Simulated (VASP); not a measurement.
Output of a VASP run:

File OSZICAR:
```
       N       E                     dE             d eps       ncg     rms          rms(c)
DAV:   1     0.260993659124E+03    0.26099E+03   -0.14970E+04  3980   0.272E+03
DAV:   2    -0.226482737348E+02   -0.28364E+03   -0.27098E+03  3783   0.539E+02
DAV:   3    -0.618326901298E+02   -0.39184E+02   -0.36836E+02  3807   0.166E+02
DAV:   4    -0.633404763819E+02   -0.15078E+01   -0.14963E+01  4287   0.385E+01
DAV:   5    -0.633700459270E+02   -0.29570E-01   -0.29555E-01  4236   0.506E+00    0.212E+01
DAV:   6    -0.588172814974E+02    0.45528E+01   -0.52687E+01  4539   0.938E+01    0.179E+01
DAV:   7    -0.571917113854E+02    0.16256E+01   -0.71640E+00  4301   0.385E+01    0.850E+00
DAV:   8    -0.572956775714E+02   -0.10397E+00   -0.54778E-01  4669   0.570E+00    0.395E+00
DAV:   9    -0.572867661061E+02    0.89115E-02   -0.12108E-01  4413   0.343E+00    0.124E+00
DAV:  10    -0.572925291382E+02   -0.57630E-02   -0.32257E-02  5174   0.203E+00    0.242E-01
DAV:  11    -0.572933412367E+02   -0.81210E-03   -0.23441E-03  4212   0.460E-01    0.153E-01
DAV:  12    -0.572933338351E+02    0.74016E-05   -0.37923E-04  4216   0.254E-01    0.710E-02
DAV:  13    -0.572933346467E+02   -0.81160E-06   -0.50967E-05  4644   0.818E-02    0.203E-02
DAV:  14    -0.572933496428E+02   -0.14996E-04   -0.23133E-05  4045   0.430E-02    0.117E-02
DAV:  15    -0.572933472078E+02    0.24349E-05   -0.18114E-06  3199   0.117E-02    0.423E-03
DAV:  16    -0.572933464120E+02    0.79581E-06   -0.43151E-07  2034   0.637E-03
   1 F= -.57293346E+02 E0= -.57293546E+02  d E =-.572933E+02  mag=     7.7809
```

OUTCAR:
```
------------------------ aborting loop because EDIFF is reached ----------------------------------------
  FORCE on cell =-STRESS in cart. coord.  units (eV):
  Direction    XX          YY          ZZ          XY          YZ          ZX
  --------------------------------------------------------------------------------------
  Total       -0.0374482     -0.0374482     -0.0374482      0.0000000      0.0000000      0.0000000
  in kB       -1.2232634     -1.2232634     -1.2232634      0.0000000      0.0000000      0.0000000
  external PRESSURE =      -1.2232634 kB  Pullay stress =       0.0000000 kB
  volume of cell :       49.05
      direct lattice vectors                 reciprocal lattice vectors
     3.660500000  0.000000000  0.000000000     0.273186723  0.000000000  0.000000000
     0.000000000  3.660500000  0.000000000     0.000000000  0.273186723  0.000000000
     0.000000000  0.000000000  3.660500000     0.000000000  0.000000000  0.273186723
 POSITION                                       TOTAL-FORCE (eV/Angst)
 -----------------------------------------------------------------------------------
      0.00000      1.83025      1.83025         0.000000      0.000000      0.000000
      1.83025      0.00000      1.83025         0.000000      0.000000      0.000000
      1.83025      1.83025      0.00000         0.000000      0.000000      0.000000
      0.00000      0.00000      0.00000         0.000000      0.000000      0.000000
 -----------------------------------------------------------------------------------
    total drift:                                0.000000     -0.000000     -0.000000
  FREE ENERGIE OF THE ION-ELECTRON SYSTEM (eV)
  ---------------------------------------------------
  free  energy   TOTEN  =       -57.2933464120 eV

  energy  without entropy=      -57.2939451752  energy(sigma->0) =      -57.29354600

 total charge

# of ion       s       p       d       tot
------------------------------------------
    1        0.437   0.533   6.222   7.192
    2        0.437   0.533   6.222   7.192
    3        0.437   0.533   6.222   7.192
    4        1.069   1.352  10.095  12.516
--------------------------------------------------
tot          2.379   2.951  28.761  34.091

 magnetization (x)

# of ion       s       p       d       tot
------------------------------------------
    1        0.007  -0.029   2.717   2.694
    2        0.007  -0.029   2.717   2.694
    3        0.007  -0.029   2.717   2.694
    4        0.003  -0.162  -0.004  -0.163
--------------------------------------------------
tot          0.023  -0.250   8.146   7.919

 reached required accuracy - stopping structural energy minimisation
```
(Selected blocks of OUTCAR.)

**POSCAR**
```
Fe3Ge
1
    3.6605000000     0.0000000000     0.0000000000
    0.0000000000     3.6605000000     0.0000000000
    0.0000000000     0.0000000000     3.6605000000
Fe Ge
3 1
Direct
  0.0000000000   0.5000000000   0.5000000000
  0.5000000000   0.0000000000   0.5000000000
  0.5000000000   0.5000000000   0.0000000000
  0.0000000000   0.0000000000   0.0000000000
```

Task: Reconstruct the remaining input files.

Result: One answer among several that fit: the input of the run itself, r2SCAN meta-GGA, plane waves, VASP's PBE PAW potentials (set 64).

INCAR:
```
SYSTEM = Fe3Ge
PREC = Accurate
ENCUT = 400
EDIFF = 1E-6
NELM = 100
ALGO = Normal
LREAL = .FALSE.
LASPH = .TRUE.
ISMEAR = 1
SIGMA = 0.1
METAGGA = R2SCAN
LMIXTAU = .TRUE.
LMAXMIX = 4
ISPIN = 2
LORBIT = 10
LWAVE = .FALSE.
LCHARG = .FALSE.
IBRION = 2
ISIF = 3
NSW = 60
EDIFFG = -0.01
```

File KPOINTS:
```
Automatic
0
gamma
  9 9 9
```

POTCAR, in this order: Fe Ge_d (PBE.64 set). Program: vasp_std. The INCAR's line for the spin-polarised start is left out here.

The run has a spin-polarised start.

The structure comes from a computed database's Fe3Ge entry (Pm-3m); how it stands against other phases isn't given here. The relaxation of cell and atoms met its stopping criterion at the starting geometry, so the cell stayed as given.
